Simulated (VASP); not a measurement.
These are PBEsol GGA, VASP's PBE PAW potentials (set 64) (plane waves; VASP) values and carry that method's errors.

VASP input:

### POSCAR
```
IrO2
1
    4.4861766342     0.0000000000     0.0000000000
    0.0000000000     4.4861766342     0.0000000000
    0.0000000000     0.0000000000     3.1623835561
Ir O
2 4
Direct
  0.0000000000   0.0000000000   0.0000000000
  0.5000000000   0.5000000000   0.5000000000
  0.3086788686   0.3086788686   0.0000000000
  0.8086788686   0.1913211314   0.5000000000
  0.1913211314   0.8086788686   0.5000000000
  0.6913211314   0.6913211314   0.0000000000
```

### INCAR
```
! general
SYSTEM  = IrO2
PREC    = Accurate
ENCUT   = 520   ! plane-wave cut-off (eV)
LREAL   = F
LASPH   = T   ! aspherical one-centre terms

! electronic loop
EDIFF   = 1E-8
NELM    = 100
ALGO    = Normal
LMAXMIX = 6

! smearing
ISMEAR  = 1
SIGMA   = 0.1   ! width (eV)

! functional
GGA     = PS

! ions
IBRION  = 1   ! quasi-Newton
NSW     = 30   ! most ionic steps
ISIF    = 2
EDIFFG  = -0.001   ! ionic stop

! output
LWAVE   = F
LCHARG  = F
```

### KPOINTS
```
Automatic mesh
0
G
6 6 9
```

POTCAR, in this order: Ir O (PBE.64 set). Program: vasp_std.

Output of the run:

**OSZICAR**
```
       N       E                     dE             d eps       ncg     rms          rms(c)
DAV:   1     0.470778325784E+03    0.47078E+03   -0.21738E+04  2500   0.168E+03
DAV:   2     0.675288693735E+01   -0.46403E+03   -0.45432E+03  2558   0.477E+02
DAV:   3    -0.506750704482E+02   -0.57428E+02   -0.56300E+02  3681   0.162E+02
DAV:   4    -0.528068832546E+02   -0.21318E+01   -0.21118E+01  3064   0.307E+01
DAV:   5    -0.528669455857E+02   -0.60062E-01   -0.59937E-01  3333   0.532E+00    0.513E+01
DAV:   6    -0.463308061640E+02    0.65361E+01   -0.45970E+01  3759   0.609E+01    0.227E+01
DAV:   7    -0.457053511941E+02    0.62545E+00   -0.58099E+00  3828   0.283E+01    0.151E+01
DAV:   8    -0.455656759616E+02    0.13968E+00   -0.58295E-01  3982   0.856E+00    0.847E-01
DAV:   9    -0.455619632346E+02    0.37127E-02   -0.29646E-02  3097   0.128E+00    0.448E-01
DAV:  10    -0.455600167420E+02    0.19465E-02   -0.69486E-03  3429   0.965E-01    0.141E-01
DAV:  11    -0.455598872017E+02    0.12954E-03   -0.13625E-03  3077   0.269E-01    0.493E-02
DAV:  12    -0.455598789556E+02    0.82461E-05   -0.89377E-05  3721   0.123E-01    0.237E-02
DAV:  13    -0.455598795057E+02   -0.55008E-06   -0.10271E-05  3033   0.243E-02    0.301E-03
DAV:  14    -0.455598794509E+02    0.54790E-07   -0.34762E-07  3242   0.483E-03    0.870E-04
DAV:  15    -0.455598793972E+02    0.53678E-07   -0.21247E-08  2266   0.142E-03    0.267E-04
DAV:  16    -0.455598793818E+02    0.15417E-07   -0.94643E-09  1861   0.884E-04    0.341E-04
DAV:  17    -0.455598793848E+02   -0.30336E-08   -0.23772E-09  1665   0.676E-04
   1 F= -.45559879E+02 E0= -.45560183E+02  d E =-.455599E+02
       N       E                     dE             d eps       ncg     rms          rms(c)
DAV:   1    -0.455598792949E+02    0.86896E-07   -0.54067E-05  2604   0.565E-02    0.226E-03
DAV:   2    -0.455598794363E+02   -0.14137E-06   -0.14053E-06  3316   0.101E-02    0.192E-03
DAV:   3    -0.455598794331E+02    0.31628E-08   -0.13240E-08  2004   0.963E-04
   2 F= -.45559879E+02 E0= -.45560183E+02  d E =-.482792E-07
```

OUTCAR:
```
------------------------ aborting loop because EDIFF is reached ----------------------------------------
  FORCE on cell =-STRESS in cart. coord.  units (eV):
  Direction    XX          YY          ZZ          XY          YZ          ZX
  --------------------------------------------------------------------------------------
  Total       -0.0231642     -0.0231642      0.0820216      0.0000000      0.0000000      0.0000000
  in kB       -0.5831242     -0.5831242      2.0647688      0.0000000      0.0000000      0.0000000
  external PRESSURE =       0.2995068 kB  Pullay stress =       0.0000000 kB
  volume of cell :       63.65
      direct lattice vectors                 reciprocal lattice vectors
     4.486176634  0.000000000  0.000000000     0.222906961  0.000000000  0.000000000
     0.000000000  4.486176634  0.000000000     0.000000000  0.222906961  0.000000000
     0.000000000  0.000000000  3.162383556     0.000000000  0.000000000  0.316217177
  FREE ENERGIE OF THE ION-ELECTRON SYSTEM (eV)
  ---------------------------------------------------
  free  energy   TOTEN  =       -45.5598794331 eV

  energy  without entropy=      -45.5607907973  energy(sigma->0) =      -45.56018322

 reached required accuracy - stopping structural energy minimisation
```
(Selected blocks of OUTCAR.)

### CONTCAR
```
IrO2
   1.00000000000000
     4.4861766341999996    0.0000000000000000    0.0000000000000000
     0.0000000000000000    4.4861766341999996    0.0000000000000000
     0.0000000000000000    0.0000000000000000    3.1623835561000000
  Ir              O
     2     4
Direct
    -0.0000000000000000    0.0000000000000000   -0.0000000000000000
     0.5000000000000000    0.5000000000000000    0.5000000000000000
     0.3086866974120162    0.3086866974120162    0.0000000000000000
     0.8086866974120162    0.1913133025879838    0.5000000000000000
     0.1913133025879838    0.8086866974120162    0.5000000000000000
     0.6913133025879838    0.6913133025879838   -0.0000000000000000
```

OUTCAR:
```
 val. band max:        6.1424072239   @ k =   0.5000   0.3333   0.1111

 cond. band min:       6.1514004104   @ k =   0.3333   0.1667   0.4444


 Fermi energy:         6.1429864562

 k-point     1 :       0.0000    0.0000    0.0000
  band No.  band energies     occupation
      1     -15.1059      2.00000
      2     -13.8640      2.00000
      3     -12.7392      2.00000
      4     -12.7392      2.00000
      5      -3.8350      2.00000
      6      -3.5890      2.00000
      7      -1.9567      2.00000
      8      -1.9567      2.00000
      9      -1.8556      2.00000
     10       0.8965      2.00000
     11       1.1898      2.00000
     12       1.1898      2.00000
     13       2.5192      2.00000
     14       3.2193      2.00000
     15       3.2193      2.00000
     16       3.5207      2.00000
     17       3.6805      2.00000
     18       3.6805      2.00000
     19       3.7728      2.00000
     20       3.8394      2.00000
     21       3.9261      2.00000
     22       6.9028     -0.00000
     23       7.4270     -0.00000
     24      10.2926      0.00000
     25      10.3369      0.00000

 k-point     2 :       0.1667    0.0000    0.0000
  band No.  band energies     occupation
      1     -14.9950      2.00000
      2     -13.8520      2.00000
      3     -12.8856      2.00000
      4     -12.8075      2.00000
      5      -3.5502      2.00000
      6      -3.3724      2.00000
      7      -1.9340      2.00000
      8      -1.9213      2.00000
      9      -1.6623      2.00000
     10       0.7380      2.00000
     11       0.7980      2.00000
     12       0.8357      2.00000
     13       2.0290      2.00000
     14       2.4050      2.00000
     15       2.8878      2.00000
     16       3.7087      2.00000
     17       3.8371      2.00000
     18       3.9353      2.00000
     19       4.1515      2.00000
     20       4.2623      2.00000
     21       4.2936      2.00000
     22       7.1736     -0.00000
     23       7.4088     -0.00000
...
```

Unless said otherwise, spin-orbit coupling is left out, though it shifts the bands of the heavy elements here.

The compound is IrO2 in the rutile structure. This run relaxes the ions in a fixed cell. Symmetry was kept, so distortions that lower it aren't found. The start is the result of an earlier pass.
